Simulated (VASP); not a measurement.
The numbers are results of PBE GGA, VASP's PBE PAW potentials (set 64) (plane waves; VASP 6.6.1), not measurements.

A VASP calculation is set up with these files.

**POSCAR**
```
B in layer 6 of a Ge(100) film
8.145870
  1.0000000000   0.0000000000   0.0000000000
  0.0000000000   1.0000000000   0.0000000000
  0.0000000000   0.0000000000   3.8451387022
Ge B H
43 1 16
Direct
  0.0000882399   0.9999401228   0.2725422725
  0.2499501628   0.9999200136   0.3174757636
  0.2501673742   0.2496380288   0.3634522808
  0.0041463773   0.2422029253   0.4108987910
  0.0290093178   0.9999341221   0.4605239845
  0.2502259764   0.2203767601   0.5390507152
  0.0078122816   0.2458707451   0.5888230611
  0.0005483924   0.9998876099   0.6363837681
  0.2500722778   0.0011477399   0.6828220879
  0.2499353325   0.2503619518   0.7281690067
  0.9956061239   0.5000158862   0.2752777696
  0.2509924105   0.5001846758   0.3179163612
  0.2502212600   0.7505683263   0.3635586609
  0.0042635996   0.7574544155   0.4109822237
  0.0020180258   0.4998054875   0.4541240979
  0.2499571956   0.4997256263   0.5011275712
  0.2496865238   0.7789961160   0.5390184809
  0.0077770106   0.7540450127   0.5888449129
  0.0077986550   0.4999647064   0.6338406490
  0.2499217463   0.5011907690   0.6829331558
  0.2498057765   0.7517541408   0.7281923612
  0.4998123512   0.9999652390   0.2725708790
  0.7501212247   0.9998565509   0.3176256471
  0.7500191274   0.2435568105   0.3661258107
  0.4959393643   0.2422604327   0.4109430325
  0.4713573118   0.9998620330   0.4605534495
  0.7501718204   0.9999569823   0.4985961060
  0.7500673834   0.2475623210   0.5455588603
  0.4923372862   0.2457254041   0.5888782724
  0.4995075185   0.9998155068   0.6363639245
  0.7499240351   0.9999324005   0.6820502964
  0.7499484008   0.2556344538   0.7246342465
  0.5060748618   0.5000449823   0.2751777623
  0.7508757107   0.4999701761   0.3222297445
  0.7501066242   0.7563731591   0.3661675300
  0.4960541223   0.7576029308   0.4109653797
  0.4977976524   0.4998528782   0.4541149206
  0.7498284749   0.4998016166   0.4998256233
  0.7500016749   0.7523697045   0.5456004201
  0.4920180893   0.7539212591   0.5887999216
  0.4919742133   0.5000151589   0.6338042730
  0.7498662740   0.5000177243   0.6773771790
  0.7499529124   0.7443391748   0.7246156032
  0.2501762928   0.9997896560   0.4997713544
  0.9994447934   0.1507886666   0.2422592197
  0.9997833233   0.8495452575   0.2421297934
  0.4005758905   0.2507253349   0.7585670410
  0.0991960867   0.2504957935   0.7585392339
  0.9898361255   0.6509312401   0.2451496400
  0.9901715174   0.3492585699   0.2450654269
  0.4004872040   0.7497227025   0.7585648632
  0.0991082064   0.7499029138   0.7585527561
  0.5002073708   0.1508353127   0.2423007320
  0.4998381333   0.8495859772   0.2421255130
  0.9007276440   0.2612372517   0.7549310019
  0.5993374051   0.2609975323   0.7549392053
  0.5107092762   0.6510647173   0.2450606777
  0.5104168216   0.3491850745   0.2449403567
  0.9005179348   0.7383334446   0.7549405926
  0.5993884801   0.7386334733   0.7549027341
```

File KPOINTS:
```
Automatic mesh
0
Gamma
3 3 1
0 0 0
```

INCAR:
```
SYSTEM=B in layer 6 of a Ge(100) film
PREC=Normal; ENCUT=450; LREAL=Auto
LASPH=.TRUE.; SYMPREC=1E-4
EDIFF=1E-6; NELM=100; NELMIN=4
ALGO=Normal; LMAXMIX=4
ISMEAR=0; SIGMA=0.05
GGA=PE
ISPIN=2; MAGMOM=60*0.0167; NUPDOWN=1
LWAVE=.FALSE.; LCHARG=.FALSE.; LORBIT=11
LVHAR=.TRUE.
DIPOL=0.5 0.5 0.5
LDIPOL=.TRUE.; IDIPOL=3
```

POTCAR, in this order: Ge B H (PBE.64 set). Program: vasp_std. Read from the step before: WAVECAR.

The resulting files:

**OUTCAR**
```
 ion  position               nearest neighbor table
   1  0.000  1.000  0.273-  46 1.55  45 1.55   2 2.47  23 2.48
   2  0.250  1.000  0.317-  22 2.47   1 2.47  13 2.49   3 2.49
   3  0.250  0.250  0.363-  12 2.49   2 2.49  25 2.49   4 2.50
   4  0.004  0.242  0.411-   3 2.50  15 2.50  24 2.50   5 2.52
   5  0.029  1.000  0.461-  44 2.18  14 2.52   4 2.52  27 2.57
   6  0.250  0.220  0.539-  44 2.18  29 2.52   7 2.52  16 2.57
   7  0.008  0.246  0.589-   8 2.50  28 2.50  19 2.50   6 2.52
   8  0.001  1.000  0.636-  31 2.49  18 2.50   7 2.50   9 2.50
   9  0.250  0.001  0.683-  10 2.48  21 2.48  30 2.50   8 2.50
  10  0.250  0.250  0.728-  47 1.55  48 1.55   9 2.48  20 2.49
  11  0.996  0.500  0.275-  49 1.55  50 1.55  12 2.47  34 2.48
  12  0.251  0.500  0.318-  33 2.47  11 2.47   3 2.49  13 2.49
  13  0.250  0.751  0.364-  12 2.49   2 2.49  36 2.49  14 2.49
  14  0.004  0.757  0.411-  13 2.49  15 2.50  35 2.50   5 2.52
  15  0.002  0.500  0.454-  14 2.50   4 2.50  16 2.50  38 2.50
  16  0.250  0.500  0.501-  37 2.50  15 2.50  17 2.57   6 2.57
  17  0.250  0.779  0.539-  44 2.18  18 2.52  40 2.52  16 2.57
  18  0.008  0.754  0.589-   8 2.50  39 2.50  19 2.50  17 2.52
  19  0.008  0.500  0.634-  20 2.50  18 2.50   7 2.50  42 2.50
  20  0.250  0.501  0.683-  21 2.49  10 2.49  19 2.50  41 2.50
  21  0.250  0.752  0.728-  52 1.55  51 1.55   9 2.48  20 2.49
  22  0.500  1.000  0.273-  53 1.55  54 1.55   2 2.47  23 2.48
  23  0.750  1.000  0.318-   1 2.48  22 2.48  35 2.50  24 2.50
  24  0.750  0.244  0.366-  23 2.50   4 2.50  34 2.50  25 2.50
  25  0.496  0.242  0.411-   3 2.49  37 2.50  24 2.50  26 2.52
  26  0.471  1.000  0.461-  44 2.18  36 2.52  25 2.52  27 2.56
  27  0.750  1.000  0.499-  28 2.50  39 2.50  26 2.56   5 2.57
  28  0.750  0.248  0.546-  27 2.50   7 2.50  29 2.50  38 2.50
  29  0.492  0.246  0.589-  30 2.50  28 2.50  41 2.50   6 2.52
  30  0.500  1.000  0.636-  31 2.49  29 2.50  40 2.50   9 2.50
  31  0.750  1.000  0.682-  43 2.47  32 2.47  30 2.49   8 2.49
  32  0.750  0.256  0.725-  56 1.55  55 1.55  31 2.47  42 2.48
  33  0.506  0.500  0.275-  57 1.55  58 1.55  12 2.47  34 2.48
  34  0.751  0.500  0.322-  11 2.48  33 2.48  24 2.50  35 2.50
  35  0.750  0.756  0.366-  23 2.50  36 2.50  34 2.50  14 2.50
  36  0.496  0.758  0.411-  13 2.49  37 2.50  35 2.50  26 2.52
  37  0.498  0.500  0.454-  25 2.50  36 2.50  16 2.50  38 2.50
  38  0.750  0.500  0.500-  37 2.50  15 2.50  28 2.50  39 2.51
  39  0.750  0.752  0.546-  27 2.50  18 2.50  40 2.50  38 2.51
  40  0.492  0.754  0.589-  30 2.50  39 2.50  41 2.50  17 2.52
  41  0.492  0.500  0.634-  20 2.50  40 2.50  29 2.50  42 2.51
  42  0.750  0.500  0.677-  43 2.48  32 2.48  19 2.50  41 2.51
  43  0.750  0.744  0.725-  60 1.55  59 1.55  31 2.47  42 2.48
  44  0.250  1.000  0.500-   6 2.18  17 2.18  26 2.18   5 2.18
  45  0.999  0.151  0.242-   1 1.55
  46  1.000  0.850  0.242-   1 1.55
  47  0.401  0.251  0.759-  10 1.55
  48  0.099  0.250  0.759-  10 1.55
  49  0.990  0.651  0.245-  11 1.55
  50  0.990  0.349  0.245-  11 1.55
  51  0.400  0.750  0.759-  21 1.55
  52  0.099  0.750  0.759-  21 1.55
  53  0.500  0.151  0.242-  22 1.55
  54  0.500  0.850  0.242-  22 1.55
  55  0.901  0.261  0.755-  32 1.55
  56  0.599  0.261  0.755-  32 1.55
  57  0.511  0.651  0.245-  33 1.55
  58  0.510  0.349  0.245-  33 1.55
  59  0.901  0.738  0.755-  43 1.55
  60  0.599  0.739  0.755-  43 1.55
  LATTYP: Found a simple tetragonal cell.
 ALAT       =     8.1458700000
 C/A-ratio  =     3.8451387022
 Subroutine PRICEL returns:
 Original cell was already a primitive cell.
 Subroutine GETGRP returns: Found  1 space group operations
The static configuration has the point symmetry C_1 .
The dynamic configuration has the point symmetry C_1 .
The overall configuration has the point symmetry C_1 .
 Subroutine INISYM returns: Found  1 space group operations
 Subroutine IBZKPT returns following result:
 Found      5 irreducible k-points:

 Following reciprocal coordinates:
...
```

OSZICAR:
```
       N       E                     dE             d eps       ncg     rms          rms(c)
DAV:   1    -0.247443290919E+03   -0.24744E+03   -0.19834E-04  3256   0.610E-02    0.109E-02
DAV:   2    -0.247443310668E+03   -0.19749E-04   -0.86014E-04  3552   0.129E-01    0.158E-02
DAV:   3    -0.247443239815E+03    0.70853E-04   -0.23605E-04  3120   0.677E-02    0.134E-03
DAV:   4    -0.247443240019E+03   -0.20337E-06   -0.35480E-06  2592   0.337E-03
   1 F= -.24744324E+03 E0= -.24743891E+03  d E =-.866455E-02  mag=     1.0000
```

File OUTCAR:
```
------------------------ aborting loop because EDIFF is reached ----------------------------------------
  FORCE on cell =-STRESS in cart. coord.  units (eV):
  Direction    XX          YY          ZZ          XY          YZ          ZX
  --------------------------------------------------------------------------------------
  Total        3.7401531      3.6371719     -1.9451180      0.0220152     -0.0637502      0.0051192
  in kB        2.8832051      2.8038190     -1.4994504      0.0169710     -0.0491437      0.0039463
  external PRESSURE =       1.3958579 kB  Pullay stress =       0.0000000 kB
  volume of cell :     2078.38
      direct lattice vectors                 reciprocal lattice vectors
     8.145870000  0.000000000  0.000000000     0.122761596  0.000000000  0.000000000
     0.000000000  8.145870000  0.000000000     0.000000000  0.122761596  0.000000000
     0.000000000  0.000000000 31.322000000     0.000000000  0.000000000  0.031926441
 POSITION                                       TOTAL-FORCE (eV/Angst)
 -----------------------------------------------------------------------------------
      0.00072      8.14538      8.53657         0.008407      0.008470      0.012540
      2.03606      8.14522      9.94398         0.004459      0.002903      0.007516
      2.03783      2.03352     11.38405        -0.003023      0.012728     -0.001516
      0.03378      1.97295     12.87017         0.001717      0.001767     -0.005261
      0.23631      8.14533     14.42453        -0.001766     -0.000326      0.010460
      2.03831      1.79516     16.88415        -0.001415      0.010647      0.014155
      0.06364      2.00283     18.44312         0.017687     -0.011349      0.006804
      0.00447      8.14495     19.93281        -0.008465      0.012865     -0.012735
      2.03706      0.00935     21.38735        -0.004784     -0.014502      0.001793
      2.03594      2.03942     22.80771         0.000973      0.018325      0.004186
      8.11008      4.07306      8.62225         0.009345     -0.002442      0.005472
      2.04455      4.07444      9.95778        -0.007490     -0.000090      0.010235
      2.03827      6.11403     11.38738         0.001007     -0.016635     -0.002808
      0.03473      6.17013     12.87279        -0.002737      0.002578     -0.004847
      0.01644      4.07135     14.22407         0.018112     -0.006168     -0.003217
      2.03612      4.07070     15.69632        -0.001469      0.000602     -0.012905
      2.03391      6.34560     16.88314         0.014879      0.008833     -0.012955
      0.06335      6.14235     18.44380         0.008810      0.000177      0.007770
      0.06353      4.07265     19.85316         0.000283     -0.001366     -0.020716
      2.03583      4.08263     21.39083        -0.003622     -0.021953     -0.026251
      2.03489      6.12369     22.80844         0.000416      0.017903      0.008766
      4.07141      8.14559      8.53747        -0.003472     -0.005796      0.017318
      6.11039      8.14470      9.94867        -0.011739     -0.004713     -0.006749
      6.10956      1.98398     11.46779         0.000304     -0.006403      0.009249
      4.03986      1.97342     12.87156        -0.003041     -0.007547     -0.002959
      3.83962      8.14475     14.42546        -0.003406      0.005088      0.000353
      6.11080      8.14552     15.61703         0.000149     -0.007608      0.008287
      6.10995      2.01661     17.08799        -0.003111     -0.002349      0.018395
      4.01052      2.00165     18.44485        -0.004181     -0.006720     -0.002454
      4.06892      8.14437     19.93219        -0.000951     -0.001653     -0.014684
      6.10878      8.14532     21.36318         0.014366      0.015579      0.006113
      6.10898      2.08237     22.69699         0.012010     -0.007741      0.003033
      4.12242      4.07330      8.61912         0.010239     -0.024360      0.002330
      6.11654      4.07269     10.09288        -0.000057     -0.004208      0.014348
      6.11027      6.16132     11.46910         0.008059      0.003788     -0.004976
      4.04079      6.17133     12.87226        -0.003231     -0.001154     -0.002565
      4.05499      4.07174     14.22379        -0.006254      0.011112     -0.005385
      6.10801      4.07132     15.65554        -0.000534      0.013906      0.008880
      6.10942      6.12871     17.08930        -0.005887      0.017220     -0.024800
      4.00792      6.14134     18.44239        -0.016004      0.006331      0.000651
      4.00756      4.07306     19.85202         0.001076     -0.002732      0.007158
      6.10831      4.07308     21.21681        -0.003027     -0.003561     -0.007096
      6.10902      6.06329     22.69641         0.006193     -0.014855      0.011343
      2.03790      8.14416     15.65384        -0.006578     -0.002109      0.000647
      8.14135      1.22830      7.58804        -0.000456     -0.001644      0.000717
      8.14410      6.92029      7.58399        -0.002679     -0.007485     -0.003017
      3.26304      2.04238     23.75984        -0.005588     -0.003224     -0.000664
      0.80804      2.04051     23.75897         0.004593     -0.002483     -0.001456
      8.06308      5.30240      7.67858        -0.005578      0.001272     -0.004388
      8.06581      2.84501      7.67594        -0.005829      0.000532      0.000745
      3.26232      6.10714     23.75977        -0.004168      0.008102      0.001240
      0.80732      6.10861     23.75939         0.001130      0.007896      0.001231
      4.07462      1.22868      7.58934        -0.000993      0.000104     -0.001019
      4.07162      6.92062      7.58386         0.001107     -0.001578      0.001113
      7.33721      2.12800     23.64595        -0.018906      0.000948     -0.013052
      4.88212      2.12605     23.64621         0.003244      0.002864     -0.003903
      4.16017      5.30349      7.67579         0.008161     -0.001647     -0.002446
      4.15779      2.84442      7.67202         0.008284      0.012212      0.009119
      7.33550      6.01437     23.64625        -0.008817     -0.003123     -0.007342
      4.88254      6.01681     23.64506        -0.005752     -0.005230      0.000200
 -----------------------------------------------------------------------------------
    total drift:                                0.088094      0.100208     -0.312962
  FREE ENERGIE OF THE ION-ELECTRON SYSTEM (eV)
  ---------------------------------------------------
  free  energy   TOTEN  =      -247.4432400187 eV

  energy  without entropy=     -247.4345754660  energy(sigma->0) =     -247.43890774

 total charge

# of ion       s       p       d       tot
------------------------------------------
    1        1.103   1.363   0.081   2.546
    2        1.122   1.238   0.054   2.413
    3        1.130   1.214   0.055   2.398
    4        1.134   1.201   0.053   2.388
    5        1.131   1.173   0.058   2.363
    6        1.131   1.172   0.058   2.361
    7        1.135   1.197   0.053   2.385
    8        1.130   1.210   0.054   2.394
    9        1.122   1.231   0.053   2.406
   10        1.103   1.358   0.080   2.541
   11        1.102   1.368   0.081   2.551
   12        1.122   1.239   0.054   2.415
   13        1.130   1.214   0.055   2.399
   14        1.134   1.201   0.053   2.388
   15        1.136   1.203   0.054   2.393
   16        1.139   1.172   0.049   2.360
   17        1.131   1.172   0.058   2.362
   18        1.135   1.198   0.053   2.386
   19        1.130   1.199   0.053   2.383
   20        1.123   1.226   0.052   2.401
   21        1.103   1.358   0.081   2.541
   22        1.103   1.362   0.081   2.546
   23        1.122   1.232   0.053   2.407
   24        1.130   1.203   0.054   2.386
...
```
(Selected blocks of OUTCAR.)

### OUTCAR
```
 val. band max:       -0.5831964527   @ k =   0.0000   0.0000   0.0000

 cond. band min:      -0.9383964691   @ k =   0.3333   0.0000   0.0000


 Fermi energy:        -0.3599380326

 spin component 1

 k-point     1 :       0.0000    0.0000    0.0000
  band No.  band energies     occupation
      1     -12.5517      1.00000
      2     -12.3100      1.00000
      3     -11.8319      1.00000
      4     -11.2052      1.00000
      5     -10.9783      1.00000
      6     -10.9573      1.00000
      7     -10.8511      1.00000
      8     -10.8496      1.00000
      9     -10.8412      1.00000
     10     -10.8271      1.00000
     11     -10.7291      1.00000
     12     -10.7238      1.00000
     13     -10.6453      1.00000
     14     -10.6263      1.00000
     15     -10.3764      1.00000
     16     -10.1838      1.00000
     17     -10.1682      1.00000
     18      -9.4507      1.00000
     19      -9.3553      1.00000
     20      -9.3415      1.00000
     21      -8.9902      1.00000
     22      -8.9884      1.00000
     23      -8.9733      1.00000
     24      -8.9683      1.00000
     25      -8.9566      1.00000
     26      -8.8993      1.00000
     27      -8.8893      1.00000
     28      -8.8837      1.00000
     29      -8.7168      1.00000
     30      -8.3292      1.00000
     31      -7.6460      1.00000
     32      -7.5358      1.00000
     33      -7.5293      1.00000
     34      -7.5288      1.00000
     35      -7.3506      1.00000
     36      -7.2832      1.00000
     37      -7.1649      1.00000
     38      -7.0495      1.00000
     39      -7.0447      1.00000
     40      -6.8926      1.00000
     41      -6.5664      1.00000
     42      -6.0909      1.00000
     43      -6.0767      1.00000
     44      -5.9541      1.00000
     45      -5.9346      1.00000
     46      -5.7142      1.00000
     47      -4.7574      1.00000
     48      -4.7476      1.00000
     49      -4.4304      1.00000
...
```

This is a single-point run at fixed positions and cell. Its electronic loop converged, and the largest force left is 0.034 eV/Å. The total moment of 1 μB is imposed by NUPDOWN, not found by the run. The stress is averaged over a cell that includes vacuum, so it is not the pressure of bulk Ge.

The cell is a thin slab with vacuum, built from Ge (diamond).
